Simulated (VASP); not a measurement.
Computed with r2SCAN meta-GGA, VASP's PBE PAW potentials (set 64) (plane waves; VASP).

The input files of a VASP run:

POSCAR:
```
EuS
1
    0.0000000000     2.9258546701     2.9258546701
    2.9258546701     0.0000000000     2.9258546701
    2.9258546701     2.9258546701     0.0000000000
Eu S
1 1
Direct
  0.0000000000   0.0000000000   0.0000000000
  0.5000000000   0.5000000000   0.5000000000
```

**INCAR**
```
ISIF = 2   ! forces and stress, cell fixed
SYSTEM = EuS
LWAVE = .False.
ISMEAR = -5
NELM = 100
PREC = Accurate
LCHARG = .False.
LMIXTAU = .True.
LMAXMIX = 6
METAGGA = R2SCAN
LORBIT = 11   ! lm-projected
EDIFF = 1E-7
NEDOS = 601   ! DOS grid
ALGO = Normal   ! blocked Davidson
LASPH = .True.   ! aspherical one-centre terms
LREAL = .False.   ! projection in real space or not
ENCUT = 400
```

File KPOINTS_OPT:
```
k-points along high-symmetry lines
10
Line-mode
Reciprocal
  0.000000   0.000000   0.000000 ! GAMMA
  0.500000   0.000000   0.500000 ! X

  0.500000   0.000000   0.500000 ! X
  0.625000   0.250000   0.625000 ! U

  0.375000   0.375000   0.750000 ! K
  0.000000   0.000000   0.000000 ! GAMMA

  0.000000   0.000000   0.000000 ! GAMMA
  0.500000   0.500000   0.500000 ! L

  0.500000   0.500000   0.500000 ! L
  0.500000   0.250000   0.750000 ! W

  0.500000   0.250000   0.750000 ! W
  0.500000   0.000000   0.500000 ! X
```

File KPOINTS:
```
Automatic mesh
0
Gamma
9 9 9
0 0 0
```

POTCAR, in this order: Eu_2 S (PBE.64 set). Program: vasp_std.

The run wrote:

OSZICAR:
```
       N       E                     dE             d eps       ncg     rms          rms(c)
DAV:   1     0.343560692557E+02    0.34356E+02   -0.52134E+03   786   0.946E+02
DAV:   2    -0.363825448370E+02   -0.70739E+02   -0.67586E+02  1103   0.277E+02
DAV:   3    -0.420799320510E+02   -0.56974E+01   -0.55873E+01  1232   0.623E+01
DAV:   4    -0.421773984487E+02   -0.97466E-01   -0.97282E-01  1268   0.712E+00
DAV:   5    -0.421783765298E+02   -0.97808E-03   -0.97685E-03  1172   0.670E-01    0.157E+01
DAV:   6    -0.405013886120E+02    0.16770E+01   -0.15391E+00  1243   0.132E+01    0.985E+00
DAV:   7    -0.403343414100E+02    0.16705E+00   -0.32660E-01  1148   0.550E+00    0.259E+00
DAV:   8    -0.406202013739E+02   -0.28586E+00   -0.39581E-01  1194   0.720E+00    0.139E+00
DAV:   9    -0.403509367332E+02    0.26926E+00   -0.31911E-01  1166   0.526E+00    0.130E+00
DAV:  10    -0.405093024204E+02   -0.15837E+00   -0.10376E-01  1171   0.300E+00    0.221E-01
DAV:  11    -0.405112858928E+02   -0.19835E-02   -0.22846E-03   972   0.479E-01    0.187E-01
DAV:  12    -0.405096754159E+02    0.16105E-02   -0.18078E-03  1193   0.472E-01    0.591E-02
DAV:  13    -0.405103982418E+02   -0.72283E-03   -0.76693E-04   920   0.328E-01    0.424E-02
DAV:  14    -0.405103598009E+02    0.38441E-04   -0.10314E-04   936   0.127E-01    0.226E-02
DAV:  15    -0.405104004328E+02   -0.40632E-04   -0.66306E-06  1142   0.276E-02    0.134E-02
DAV:  16    -0.405103986903E+02    0.17425E-05   -0.85946E-06  1217   0.300E-02    0.213E-03
DAV:  17    -0.405104163413E+02   -0.17651E-04   -0.35468E-07   935   0.782E-03    0.140E-03
DAV:  18    -0.405104150503E+02    0.12909E-05   -0.14073E-08   589   0.153E-03    0.146E-03
DAV:  19    -0.405104218445E+02   -0.67942E-05   -0.98311E-08   907   0.421E-03    0.175E-03
DAV:  20    -0.405104193155E+02    0.25290E-05   -0.28609E-08   544   0.188E-03    0.775E-04
DAV:  21    -0.405104195498E+02   -0.23427E-06   -0.31491E-09   529   0.921E-04    0.498E-04
DAV:  22    -0.405104196107E+02   -0.60921E-07   -0.13271E-09   529   0.518E-04
   1 F= -.40510420E+02 E0= -.40510420E+02  d E =0.000000E+00
       N       E                     dE             ncg
       N       E                     dE             ncg
```

File OUTCAR:
```
------------------------ aborting loop because EDIFF is reached ----------------------------------------
  FORCE on cell =-STRESS in cart. coord.  units (eV):
  Direction    XX          YY          ZZ          XY          YZ          ZX
  --------------------------------------------------------------------------------------
  Total       -0.0037909     -0.0037909     -0.0037909      0.0000000     -0.0000000      0.0000000
  in kB       -0.1212452     -0.1212452     -0.1212452      0.0000000     -0.0000000      0.0000000
  external PRESSURE =      -0.1212452 kB  Pullay stress =       0.0000000 kB
  volume of cell :       50.09
      direct lattice vectors                 reciprocal lattice vectors
     0.000000000  2.925854670  2.925854670    -0.170890238  0.170890238  0.170890238
     2.925854670  0.000000000  2.925854670     0.170890238 -0.170890238  0.170890238
     2.925854670  2.925854670  0.000000000     0.170890238  0.170890238 -0.170890238
 POSITION                                       TOTAL-FORCE (eV/Angst)
 -----------------------------------------------------------------------------------
      0.00000      0.00000      0.00000        -0.000000      0.000000      0.000000
      2.92585      2.92585      2.92585         0.000000     -0.000000     -0.000000
 -----------------------------------------------------------------------------------
    total drift:                                0.000000      0.000000      0.000000
  FREE ENERGIE OF THE ION-ELECTRON SYSTEM (eV)
  ---------------------------------------------------
  free  energy   TOTEN  =       -40.5104196107 eV

  energy  without entropy=      -40.5104196107  energy(sigma->0) =      -40.51041961

 total charge

# of ion       s       p       d       tot
------------------------------------------
    1        0.271   6.630   0.680   7.580
    2        1.306   2.500   0.000   3.806
--------------------------------------------------
tot          1.577   9.129   0.680  11.386
```
(Selected blocks of OUTCAR.)

File OUTCAR:
```
 val. band max:        1.7391128186   @ k =   0.0000   0.0000   0.0000

 cond. band min:       4.1619852191   @ k =   0.4444   0.4444   0.0000


 Fermi energy:         1.7731405260

 k-point     1 :       0.0000    0.0000    0.0000
  band No.  band energies     occupation
      1     -14.7606      2.00000
      2     -14.7606      2.00000
      3     -14.7606      2.00000
      4      -9.8144      2.00000
      5       1.7391      2.00000
      6       1.7391      2.00000
      7       1.7391      2.00000
      8       6.2633      0.00000
      9       6.2633      0.00000
     10       6.2633      0.00000
     11       6.4980      0.00000

 k-point     2 :       0.1111    0.0000    0.0000
  band No.  band energies     occupation
      1     -14.8365      2.00000
      2     -14.7642      2.00000
      3     -14.7642      2.00000
      4      -9.6804      2.00000
      5       1.2538      2.00000
      6       1.5149      2.00000
      7       1.5149      2.00000
      8       6.2901      0.00000
      9       6.4968      0.00000
     10       6.4968      0.00000
     11       7.0910      0.00000

 k-point     3 :       0.2222    0.0000    0.0000
  band No.  band energies     occupation
      1     -15.0157      2.00000
      2     -14.7733      2.00000
      3     -14.7733      2.00000
      4      -9.3464      2.00000
      5       0.2995      2.00000
      6       1.0459      2.00000
      7       1.0459      2.00000
      8       6.4450      0.00000
      9       7.1415      0.00000
     10       7.1415      0.00000
     11       8.3751      0.00000

 k-point     4 :       0.3333    0.0000    0.0000
  band No.  band energies     occupation
      1     -15.2010      2.00000
      2     -14.7835      2.00000
      3     -14.7835      2.00000
      4      -8.9680      2.00000
      5      -0.5646      2.00000
      6       0.6180      2.00000
      7       0.6180      2.00000
      8       6.9199      0.00000
      9       8.1173      0.00000
...
```

The 4f electrons are frozen in the core of the lanthanide potential, so 4f levels, which can set the real gap, and their magnetism are missing.

The compound is EuS in the rock salt structure. It was relaxed first, which changed the volume by -6 %.
